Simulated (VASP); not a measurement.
# Nd3Si2I (P6/mmm) in VASP: further runs

The runs below take Nd3Si2I through relaxation of cell and atoms, with PBE.

Everything below comes from runs of VASP 6.6.1. Logs are shortened: lines on timing, memory, paths and dates and some standing lists are left out, and cuts for length are marked.

## 1. The cell of the first run

Symmetry: P6/mmm, No. 191, hexagonal system. Conventional cell: a = 6.931 Å, b = 6.931 Å, c = 4.764 Å, α = 90.00°, β = 90.00°, γ = 120.00°. Nd (site symmetry mmm) has 2 Si at 2.00 Å within 2.7 Å. Si (site symmetry -6m2) has 3 Nd at 2.00 Å within 2.7 Å. Within 4.8 Å of I (site symmetry 6/mmm) lie 6 Nd at 3.47 Å and 6 Si at 4.00 Å and 2 I at 4.76 Å.

The cell was built from a structure type or drawn by symmetry, and may not be a known phase.

## 2. Relaxation of cell and atoms, PBE

INCAR

```
SYSTEM = Nd3Si2I
PREC     = Accurate       ! precision mode
ENCUT    = 500            ! plane-wave cutoff, eV
EDIFF    = 1E-7           ! SCF threshold, eV
ISMEAR   = 0              ! smearing method
SIGMA    = 0.15           ! smearing width, eV
LREAL    = .False.        ! projectors in reciprocal space
LASPH    = .True.         ! aspherical terms in the spheres
NELM     = 200            ! most SCF steps
ALGO     = Normal         ! electronic algorithm
ISIF     = 3              ! what is computed and relaxed
LWAVE    = .False.        ! write WAVECAR
LCHARG   = .False.        ! write CHGCAR
GGA      = PE             ! functional
IBRION   = 2              ! ionic algorithm
NSW      = 36             ! ionic steps
EDIFFG   = -0.08          ! ionic threshold
GGA_COMPAT= .False.      
NELMIN   = 4            
LMAXMIX  = 6              ! l up to which the mixer works
```

KPOINTS

```
regular mesh
0
Gamma
  2 2 3
  0 0 0
```

POSCAR

```
Nd3Si2I
1.0
    6.9307421800      0.0000000000      0.0000000000
   -3.4653710900      6.0021987900      0.0000000000
    0.0000000000      0.0000000000      4.7644209200
Nd Si I
3 2 1
Direct
    0.5000000000      0.0000000000      0.0000000000
    0.0000000000      0.5000000000      0.0000000000
    0.5000000000      0.5000000000      0.0000000000
    0.3333333300      0.6666666700      0.0000000000
    0.6666666700      0.3333333300      0.0000000000
    0.0000000000      0.0000000000      0.0000000000
```

Potentials or basis: VASP PAW PBE potentials, release 64 (Nd_3, Si, I), 4f in core.

On the command line:

```sh
$ cat potpaw_PBE.64/Nd_3/POTCAR potpaw_PBE.64/Si/POTCAR potpaw_PBE.64/I/POTCAR > POTCAR
$ mpirun -np 1 vasp_std > vasp.out
```

OUTCAR:

```text
SYSTEM = Nd3Si2I
   PREC = Accurate
   ENCUT = 500
   EDIFF = 1E-7
   ISMEAR = 0
   LREAL = .False.
   LASPH = .True.
   NELM = 200
   ISIF = 3
   GGA = PE
   IBRION = 2
   NSW = 36
   EDIFFG = -0.08
   NELMIN = 4

 ion  position               nearest neighbor table
   1  0.500  0.000  0.000-   4 2.00   5 2.00   2 3.47   3 3.47   3 3.47   2 3.47   6 3.47   6 3.47

   2  0.000  0.500  0.000-   4 2.00   5 2.00   1 3.47   6 3.47   6 3.47   1 3.47   3 3.47   3 3.47

   3  0.500  0.500  0.000-   4 2.00   5 2.00   1 3.47   6 3.47   1 3.47   6 3.47   2 3.47   2 3.47

   4  0.333  0.667  0.000-   1 2.00   2 2.00   3 2.00
   5  0.667  0.333  0.000-   1 2.00   2 2.00   3 2.00
   6  0.000  0.000  0.000-   2 3.47   3 3.47   2 3.47   3 3.47   1 3.47   1 3.47

  LATTYP: Found a hexagonal cell.
 ALAT       =     6.9307421800
 C/A-ratio  =     0.6874330045

  Lattice vectors:

 A1 = (   6.9307421800,   0.0000000000,   0.0000000000)
 A2 = (  -3.4653710900,   6.0021987900,   0.0000000000)
 A3 = (   0.0000000000,   0.0000000000,   4.7644209200)

Analysis of symmetry for initial positions (statically):
=====================================================================
 Subroutine PRICEL returns:
 Original cell was already a primitive cell.

 Routine SETGRP: Setting up the symmetry group for a
 hexagonal supercell.

 Subroutine GETGRP returns: Found 24 space group operations
 (whereof 24 operations were pure point group operations)
 out of a pool of 24 trial point group operations.

The static configuration has the point symmetry D_6h.

Analysis of symmetry for dynamics (positions and initial velocities):
=====================================================================
 Subroutine PRICEL returns:
 Original cell was already a primitive cell.

 Routine SETGRP: Setting up the symmetry group for a
 hexagonal supercell.

 Subroutine GETGRP returns: Found 24 space group operations
 (whereof 24 operations were pure point group operations)
 out of a pool of 24 trial point group operations.

The dynamic configuration has the point symmetry D_6h.

 Subroutine INISYM returns: Found 24 space group operations
 (whereof 24 operations are pure point group operations),
 and found     1 'primitive' translations

----------------------------------------------------------------------------------------

                                     Primitive cell

  volume of cell :     198.1984

  direct lattice vectors                    reciprocal lattice vectors
     6.930742180  0.000000000  0.000000000     0.144284692  0.083302806  0.000000000
    -3.465371090  6.002198790  0.000000000     0.000000000  0.166605612  0.000000000
     0.000000000  0.000000000  4.764420920     0.000000000  0.000000000  0.209889096

  length of vectors
     6.930742180  6.930742176  4.764420920     0.166605611  0.166605612  0.209889096

  position of ions in fractional coordinates (direct lattice)
     0.500000000  0.000000000  0.000000000
     0.000000000  0.500000000  0.000000000
     0.500000000  0.500000000  0.000000000
     0.333333330  0.666666670  0.000000000
     0.666666670  0.333333330  0.000000000
     0.000000000  0.000000000  0.000000000

  ion indices of the primitive-cell ions
   primitive index   ion index
                 1           1
                 2           2
                 3           3
                 4           4
                 5           5
                 6           6

----------------------------------------------------------------------------------------

 KPOINTS: regular mesh

Automatic generation of k-mesh.
 Grid dimensions read from file:
 generate k-points for:    2    2    3

 Generating k-lattice:

  Cartesian coordinates                     Fractional coordinates (reciprocal lattice)
     0.072142346  0.041651403  0.000000000     0.500000000  0.000000000  0.000000000
     0.000000000  0.083302806  0.000000000     0.000000000  0.500000000  0.000000000
     0.000000000  0.000000000  0.069963032     0.000000000  0.000000000  0.333333333

  Length of vectors
     0.083302806  0.083302806  0.069963032

  Shift w.r.t. Gamma in fractional coordinates (k-lattice)
     0.000000000  0.000000000  0.000000000

 Subroutine IBZKPT returns following result:
 ===========================================

 Found      4 irreducible k-points:

 Following reciprocal coordinates:
            Coordinates               Weight
  0.000000  0.000000  0.000000      1.000000
  0.500000 -0.000000  0.000000      3.000000
  0.000000  0.000000  0.333333      2.000000
  0.500000 -0.000000  0.333333      6.000000
   k-points           NKPTS =      4   k-points in BZ     NKDIM =      4   number of bands    NBANDS=     28
   number of dos      NEDOS =    301   number of ions     NIONS =      6
   total plane-waves  NPLWV = 104976
   dimension x,y,z NGX =    54 NGY =   54 NGZ =   36
   dimension x,y,z NGXF=   108 NGYF=  108 NGZF=   72
   ions per type =               3   2   1
   NGX,Y,Z   is equivalent  to a cutoff of  12.95, 12.95, 12.56 a.u.
   NGXF,Y,Z  is equivalent  to a cutoff of  25.91, 25.91, 25.12 a.u.
 SYSTEM =  Nd3Si2I
   PREC   = accura    normal or accurate (medium, high low for compatibility)
   ISTART =      0    job   : 0-new  1-cont  2-samecut
   ICHARG =      2    charge: 1-file 2-atom 10-const
   ISPIN  =      1    spin polarized calculation?
   LNONCOLLINEAR =      F non collinear calculations
   LSORBIT =      F    spin-orbit coupling
   LASPH  =      T    aspherical Exc in radial PAW
   ENCUT  =  500.0 eV  36.75 Ry    6.06 a.u.  12.64 12.64  8.69*2*pi/ulx,y,z
   NELM   =    200;   NELMIN=  4; NELMDL= -5     # of ELM steps
   EDIFF  = 0.1E-06   stopping-criterion for ELM
   LREAL  =      F    real-space projection
   EDIFFG = -.8E-01   stopping-criterion for IOM
   NSW    =     36    number of steps for IOM
   IBRION =      2    ionic relax: 0-MD 1-quasi-New 2-CG
   NFREE  =      1    steps in history (QN), initial steepest desc. (CG)
   ISIF   =      3    stress and relaxation
   ISYM   =      2    0-nonsym 1-usesym 2-fastsym
   POTIM  = 0.5000    time-step for ionic-motion
   TEBEG  =    0.0;   TEEND  =   0.0 temperature during run
   PSTRESS=    0.0 pullay stress
   NELECT =      48.0000    total number of electrons
   NUPDOWN=      -1.0000    fix difference up-down
   EMIN   =  10.00;   EMAX   =-10.00  energy-range for DOS
   EFERMI =   0.00;   METHOD = LEGACY
   ISMEAR =     0;   SIGMA  =   0.15  broadening in eV -4-tet -1-fermi 0-gaus
   EFERMI_NEDOS =   21; number of points for ismear=-14 and -15
   IALGO  =     38    algorithm
   IMIX   =      4    mixing-type and parameters
     AMIX     =   0.40;   BMIX     =  1.00
     AMIX_MAG =   1.60;   BMIX_MAG =  1.00
  volume/ion in A,a.u.               =      33.03       222.92
  Fermi-wavevector in a.u.,A,eV,Ry     =   1.020442  1.928357 14.167783  1.041303
  Thomas-Fermi vector in A             =   2.154012
   LORBIT       =      0    0 simple, 1 ext, 2 COOP (PROOUT), +10 PAW based schemes
   GGA     = PE    functional components
   LHFCALC =     F    Hartree Fock is set to
   AEXX    =    0.0000 exact exchange contribution
   IVDW    =     0    specifies the selected vdW correction
   LEPSILON=     F    determine dielectric tensor
   LRPA    =     F    only Hartree local field effects (RPA)
 conjugate gradient relaxation of ions
 non-spin polarized calculation
 Gauss-broadening in eV      SIGMA  =   0.15
  energy-cutoff  :      500.00
  volume of cell :      198.20
 maximum number of plane-waves:      5057
 NGX is ok and might be reduce to    54
   NGX = 25   NGY = 25   NGZ = 17

--------------------------------------- Ionic step        1  -------------------------------------------

 number of electron      48.0000000 magnetization

 Free energy of the ion-electron system (eV)
  ---------------------------------------------------
  ext. energy  EPLUGINS =         0.00000000
  ---------------------------------------------------
  free energy    TOTEN  =        -1.46914450 eV

  energy without entropy =       -1.42671240  energy(sigma->0) =       -1.44792845

------------------------ aborting loop because EDIFF is reached ----------------------------------------

  FORCE on cell =-STRESS in cart. coord.  units (eV):
  Direction    XX          YY          ZZ          XY          YZ          ZX
  --------------------------------------------------------------------------------------
  -------------------------------------------------------------------------------------
  Total       88.7521401     88.7521399     -3.5849855      0.0000000      0.0000000      0.0000000
  in kB      717.4459278    717.4459267    -28.9799577      0.0000000      0.0000000      0.0000000
  external PRESSURE =     468.6372989 kB  Pullay stress =       0.0000000 kB
[... 25 lines left out ...]
  energy  without entropy=       -1.4267124049  energy(sigma->0) =       -1.44792845

--------------------------------------- Ionic step        2  -------------------------------------------

 number of electron      47.9999982 magnetization

 E-fermi :  -1.1019     XC(G=0):  -5.2479

 val. band max:       -1.1462478687   @ k =   0.0000   0.0000   0.0000
 cond. band min:      -1.0726067129   @ k =   0.0000   0.0000   0.3333
 fundamental gap:      0.0736411558
 Fermi energy:        -1.1018658315

 k-point     1 :       0.0000    0.0000    0.0000
  band No.  band energies     occupation
      1     -41.3182      2.00000
      2     -41.3182      2.00000
      3     -41.3182      2.00000
      4     -22.5874      2.00000
      5     -22.5874      2.00000
      6     -22.5868      2.00000
[... 186 lines left out ...]
  FREE ENERGIE OF THE ION-ELECTRON SYSTEM (eV)
  ---------------------------------------------------
  free  energy   TOTEN  =       -22.1420789606 eV

  energy  without entropy=      -22.0877907779  energy(sigma->0) =      -22.11493487

 E-fermi :   4.1342     XC(G=0):  -9.0381

 val. band max:        4.1302185683   @ k =   0.0000   0.0000   0.3333
 cond. band min:       4.1566879656   @ k =   0.0000   0.0000   0.3333
 fundamental gap:      0.0264693973
 Fermi energy:         4.1342014259

 k-point     1 :       0.0000    0.0000    0.0000
  band No.  band energies     occupation
      1     -34.7539      2.00000
      2     -34.7492      2.00000
      3     -34.7492      2.00000
      4     -15.9852      2.00000
      5     -15.7538      2.00000
      6     -15.7538      2.00000
[... 113 lines left out ...]
     27       4.7309      0.00000
     28       5.2112      0.00000

[... ionic steps 4 to 17 ...]

--------------------------------------- Ionic step       18  -------------------------------------------

 number of electron      48.0000004 magnetization

------------------------ aborting loop because EDIFF is reached ----------------------------------------

  FORCE on cell =-STRESS in cart. coord.  units (eV):
  Direction    XX          YY          ZZ          XY          YZ          ZX
  --------------------------------------------------------------------------------------
  -------------------------------------------------------------------------------------
  Total        1.7803204      1.7803204      0.8794845      0.0000000     -0.0000000     -0.0000000
  in kB       11.4982587     11.4982586      5.6801796      0.0000000     -0.0000000     -0.0000000
  external PRESSURE =       9.5588990 kB  Pullay stress =       0.0000000 kB
[... 65 lines left out ...]
  energy  without entropy=      -23.9244213061  energy(sigma->0) =      -23.93697941

--------------------------------------- Ionic step       20  -------------------------------------------

 number of electron      48.0000004 magnetization

 Free energy of the ion-electron system (eV)
  ---------------------------------------------------
  ext. energy  EPLUGINS =         0.00000000
  ---------------------------------------------------
  free energy    TOTEN  =       -23.96786256 eV

  energy without entropy =      -23.94482349  energy(sigma->0) =      -23.95634303

 E-fermi :   2.0271     XC(G=0):  -7.7472

 val. band max:        1.8705363956   @ k =   0.0000   0.0000   0.0000
 cond. band min:       2.0555614449   @ k =   0.0000   0.0000   0.0000
 fundamental gap:      0.1850250494
 Fermi energy:         2.0271053478

 k-point     1 :       0.0000    0.0000    0.0000
  band No.  band energies     occupation
      1     -36.1685      2.00000
      2     -36.1663      2.00000
      3     -36.1662      2.00000
      4     -17.5418      2.00000
      5     -17.5418      2.00000
      6     -17.5214      2.00000
[... 146 lines left out ...]
  FREE ENERGIE OF THE ION-ELECTRON SYSTEM (eV)
  ---------------------------------------------------
  free  energy   TOTEN  =       -23.9678625573 eV

  energy  without entropy=      -23.9448234940  energy(sigma->0) =      -23.95634303

 reached required accuracy - stopping structural energy minimisation
```

It took 11 min on 1 thread of Intel Xeon 6975P-C (Granite Rapids), shared host; peak memory 0.34 GiB.

What came out:

| Quantity | Value |
| --- | --- |
| Free energy | -23.9679 eV |
| Relaxed volume | 42.88 Å³/atom |
| Relaxed cell | a = 9.607 Å, b = 9.607 Å, c = 3.218 Å, α = 90.00°, β = 90.00°, γ = 120.00° |
| Space group after relaxing (to 0.1 Å) | P6/mmm (No. 191) |
| Pressure after relaxing | 0.0 GPa |
| Band gap on the k mesh | 0.19 eV |

Final structure:
```
Nd Si I
1.0
     9.60710    0.00000    0.00000
    -4.80355    8.31999    0.00000
     0.00000    0.00000    3.21845
Nd Si I
3 2 1
Direct
  0.50000 0.00000 0.00000
  0.00000 0.50000 0.00000
  0.50000 0.50000 0.00000
  0.33333 0.66667 0.00000
  0.66667 0.33333 0.00000
  0.00000 0.00000 0.00000
```

Caveat: the k points lie up to 0.65 Å⁻¹ apart in the final cell; the electronic state changed during the relaxation; the volume moved by over 15 % at a fixed basis, so the end points are rough; spin-orbit coupling is left out, which moves the levels of the heavy elements; an odd mesh through Γ misses points on the zone boundary, where band edges can lie; the 4f electrons are frozen in the core, so they carry no moment and show no levels.

## 3. Relaxation of cell and atoms, PBE

This run uses another cell than the first one, of 27.45 Å³/atom.

INCAR

```
PREC = Accurate ; ENCUT = 500
EDIFF = 1E-7 ; ISMEAR = 0
SIGMA = 0.15 ; LREAL = False
LASPH = True ; NELM = 200
ALGO = Normal ; ISIF = 3
LWAVE = False ; LCHARG = False
GGA = PE ; IBRION = 2
NSW = 36 ; EDIFFG = -0.08
GGA_COMPAT = False ; NELMIN = 4
LMAXMIX = 6
```

KPOINTS

```
Automatic mesh
0
Gamma
  3 3 2
```

POSCAR

```
Nd3Si2I
1.0
    4.5552276700      0.0000000000      0.0000000000
   -2.2776138300      3.9449428800      0.0000000000
    0.0000000000      0.0000000000      9.1667851800
Nd Si I
3 2 1
Direct
    0.3333333300      0.6666666700      0.0000000000
    0.6666666700      0.3333333300      0.0000000000
    0.0000000000      0.0000000000      0.0000000000
    0.0000000000      0.0000000000      0.7774445600
    0.0000000000      0.0000000000      0.2225554400
    0.0000000000      0.0000000000      0.5000000000
```

Potentials or basis: VASP PAW PBE potentials, release 64 (Nd_3, Si, I), 4f in core.

On the command line:

```sh
$ cat potpaw_PBE.64/Nd_3/POTCAR potpaw_PBE.64/Si/POTCAR potpaw_PBE.64/I/POTCAR > POTCAR
$ mpirun -np 1 vasp_std > vasp.out
```

It took 7.3 min on 1 thread of Intel Xeon 6975P-C (Granite Rapids), shared host; peak memory 0.31 GiB.

Results (log left out):

```yaml
Free_energy: -21.4585 eV
Relaxed_volume: 53.29 Å³/atom
Relaxed_cell: a = 5.881 Å, b = 5.881 Å, c = 10.676 Å, α = 90.00°, β = 90.00°, γ = 120.00°
Space_group_after_relaxing_to_0.1_Å: P6/mmm (No. 191)
Energy_gained_by_relaxing: 2070.9 meV/atom
Ionic_steps: 11
Pressure_after_relaxing: 0.0 GPa
Largest_force_after_relaxing: 0.025 eV/Å
Band_gap_on_the_k_mesh: zero (bands 24 and 25 overlap by 0.83 eV)
```

Forces on the atoms (eV/Å):
```
Nd   0.000  0.000  0.000
Nd   0.000  0.000  0.000
Nd   0.000  0.000  0.000
Si   0.000  0.000 -0.025
Si   0.000  0.000  0.025
I    0.000  0.000  0.000
```

Stress tensor (GPa, compression positive):
```
-0.13  0.00  0.00
 0.00 -0.13  0.00
 0.00  0.00  0.13
```

The path:
```
step  energy change (eV)  largest force (eV/Å)  pressure (GPa)  volume (Å³)
   1              0.0000               10.8918           43.68       164.73
   2             -9.0373                0.6502           -2.36       413.89
   3            -10.8568                1.5273            2.58       271.75
   4            -10.8601                1.5552            1.27       287.72
   5            -10.8732                1.5560            1.84       280.36
   6            -12.2576                1.3012            0.10       311.41
   7            -12.3150                1.1221            0.08       319.54
   8            -12.4027                0.4666           -0.15       322.25
   9            -12.4202                0.0460           -0.26       324.12
  10            -12.4202                0.0260           -0.27       324.21
  11            -12.4253                0.0252           -0.05       319.75
```

Final structure:
```
CELL_PARAMETERS angstrom
5.88065 0.00000 0.00000
-2.94032 5.09279 0.00000
0.00000 0.00000 10.67642
ATOMIC_POSITIONS crystal
Nd 0.33333 0.66667 0.00000
Nd 0.66667 0.33333 0.00000
Nd 0.00000 0.00000 0.00000
Si 0.00000 0.00000 0.75239
Si 0.00000 0.00000 0.24761
I 0.00000 0.00000 0.50000
```

Levels at points of the mesh, in eV from the Fermi level:
| k point | band 21 | band 22 | band 23 | band 24 | band 25 | band 26 | band 27 | band 28 |
| --- | --- | --- | --- | --- | --- | --- | --- | --- |
| (0.00, 0.00, 0.00) | -0.80 | -0.27 | 0.32 | 0.32 | 0.46 | 0.46 | 0.94 | 2.00 |
| (0.00, 0.00, 0.50) | -0.56 | 0.02 | 0.02 | 0.46 | 0.46 | 0.96 | 1.13 | 1.18 |

Caveat: the k points lie up to 0.41 Å⁻¹ apart in the final cell, too coarse for converged energies and pressures of a metal; the electronic state changed during the relaxation; the volume moved by over 15 % at a fixed basis, so the end points are rough; spin-orbit coupling is left out, which moves the levels of the heavy elements; the 4f electrons are frozen in the core, so they carry no moment and show no levels; the run has no spin polarisation.
